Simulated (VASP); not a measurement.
Method: PBEsol GGA, VASP's PBE PAW potentials (set 64) (plane waves; VASP).

VASP ran on this input.

File POSCAR:
```
ZrS2
1
    1.7161263674    -2.9724181216     0.0000000000
    1.7161263674     2.9724181216    -0.0000000000
   -0.0000000000     0.0000000000     5.1985203141
Zr S
1 2
Direct
  0.0000000000   0.0000000000   0.0000000000
  0.3333330000   0.6666670000   0.2881028755
  0.6666670000   0.3333330000   0.7118971245
```

### KPOINTS
```
Automatic
0
gamma
6 6 4
0 0 0
```

**INCAR**
```
# general
SYSTEM   =  ZrS2
PREC     =  Accurate
ENCUT    =  480
LREAL    =  .FALSE.
LASPH    =  .TRUE.

# electronic loop
EDIFF    =  1E-7
NELM     =  100   # most electronic steps
ALGO     =  Normal   # blocked Davidson
LMAXMIX  =  4   # l cut-off of mixed one-centre charges

# smearing
ISMEAR   =  0
SIGMA    =  0.05   # width (eV)

# functional
GGA      =  PS

# ions
IBRION   =  2   # conjugate gradients
NSW      =  40   # most ionic steps
ISIF     =  3
EDIFFG   =  -0.01   # ionic stop
PSTRESS  =  150   # kbar

# output
LWAVE    =  .FALSE.
LCHARG   =  .FALSE.
```

POTCAR, in this order: Zr_sv S (PBE.64 set). Program: vasp_std.

Q: What will the output report for the number of irreducible k-points (NKPTS), number of bands (NBANDS), largest plane-wave count, number of space-group operations, FFT grid (NGX, NGY, NGZ)?

A: 
number of irreducible k-points (NKPTS): 24
number of bands (NBANDS): 16
largest plane-wave count: 1278
number of space-group operations: 12
FFT grid (NGX, NGY, NGZ): 28 × 28 × 40

The compound is ZrS2 in the 1T layered structure. It was relaxed first under an external pressure of 15 GPa. The k-mesh is coarse (spacing up to 0.35 per Å, 2π included), so the run's energies and stresses may not be converged in it; the counts above are simply set by the input.
